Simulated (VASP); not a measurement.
OSZICAR of a VASP run on K3BrO (atoms displaced from the Pm-3m structure):

### OSZICAR
```
       N       E                     dE             d eps       ncg     rms          rms(c)
DAV:   1     0.268982555633E+03    0.26898E+03   -0.16669E+04  1728   0.123E+03
DAV:   2    -0.257634517307E+01   -0.27156E+03   -0.26707E+03  2152   0.359E+02
DAV:   3    -0.224104498167E+02   -0.19834E+02   -0.19808E+02  2720   0.861E+01
DAV:   4    -0.228638918736E+02   -0.45344E+00   -0.45299E+00  2544   0.120E+01
DAV:   5    -0.228775564250E+02   -0.13665E-01   -0.13664E-01  2504   0.157E+00    0.119E+01
DAV:   6    -0.175335461890E+02    0.53440E+01   -0.27491E+01  1752   0.205E+01    0.877E+00
DAV:   7    -0.173312210546E+02    0.20233E+00   -0.23322E+00  2224   0.668E+00    0.801E+00
DAV:   8    -0.171240821720E+02    0.20714E+00   -0.56141E-01  2136   0.431E+00    0.112E+00
DAV:   9    -0.170984164308E+02    0.25666E-01   -0.28503E-01  2192   0.198E+00    0.425E-01
DAV:  10    -0.171031526112E+02   -0.47362E-02   -0.64161E-02  2288   0.981E-01    0.263E-01
DAV:  11    -0.171022223406E+02    0.93027E-03   -0.12306E-02  2240   0.495E-01    0.926E-02
DAV:  12    -0.171022567819E+02   -0.34441E-04   -0.20106E-03  2384   0.156E-01    0.293E-02
DAV:  13    -0.171022897214E+02   -0.32939E-04   -0.29232E-04  2256   0.724E-02    0.161E-02
DAV:  14    -0.171022881696E+02    0.15518E-05   -0.23751E-05  2344   0.209E-02    0.468E-03
DAV:  15    -0.171022888159E+02   -0.64626E-06   -0.15719E-06  1984   0.740E-03
   1 F= -.17102289E+02 E0= -.17102289E+02  d E =-.140455E-15
```

Problem. Which electronic solver shows in the log?

Solution. It is blocked Davidson (ALGO = Normal, or the opening steps of other solvers). The INCAR had ALGO = Normal.

Problem. Can the final energy be trusted as converged?

Solution. The calculation finished and met its thresholds. It stopped with EDIFF = 1E-6, NELM = 100 (PBEsol GGA, plane waves, VASP's PBE PAW potentials (set 64)).

The structure comes from a computed database's K3BrO entry (Pm-3m); how it stands against other phases isn't given here. The cell was not relaxed at this level, atoms are displaced from their ideal sites.
